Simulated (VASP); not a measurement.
Method: PBE GGA with D3 dispersion (Becke-Johnson damping), VASP's PBE PAW potentials (set 64) (plane waves; VASP).

The input files of a VASP run:

**KPOINTS**
```
Regular mesh
0
gamma
 5 5 1
```

**POSCAR**
```
WS2 slab of WS2/Ir
1
    5.4559600000     0.0000000000     0.0000000000
   -2.7279800000     4.7250000000     0.0000000000
    0.0000000000     0.0000000000    18.1539200000
W S
3 6
Direct
  0.3333330000   0.0000000000   0.5000000000
  0.6666670000   0.6666670000   0.5000000000
  0.0000000000   0.3333330000   0.5000000000
  0.3333330000   0.3333330000   0.5868660000
  0.3333330000   0.3333330000   0.4131340000
  0.6666670000   0.0000000000   0.5868660000
  0.6666670000   0.0000000000   0.4131340000
  0.0000000000   0.6666670000   0.5868660000
  0.0000000000   0.6666670000   0.4131340000
```

INCAR:
```
SYSTEM = WS2 slab of WS2/Ir
PREC = Normal
ENCUT = 350
EDIFF = 1E-6
NELM = 100
ALGO = Normal
LREAL = Auto
LASPH = .TRUE.
ISMEAR = 0
SIGMA = 0.05
GGA = PE
IVDW = 12
LMAXMIX = 6
LWAVE = .FALSE.
LCHARG = .FALSE.
NELMIN = 4
LDIPOL = .TRUE.
IDIPOL = 3
DIPOL = 0.5 0.5 0.5
SYMPREC = 1E-4
LVHAR = .TRUE.
LORBIT = 11
```

POTCAR, in this order: W S (PBE.64 set). Program: vasp_std. Read from the step before: WAVECAR.

Question: What will the output report for the number of irreducible k-points (NKPTS), largest plane-wave count, number of space-group operations, FFT grid (NGX, NGY, NGZ)?

Answer: 
The number of irreducible k-points (NKPTS) is 5 and the largest plane-wave count is 6970. The number of space-group operations is 12 and the FFT grid (NGX, NGY, NGZ) comes out as 28 × 28 × 84.

The cell is a thin slab with vacuum, built from WS2 (2H layered).
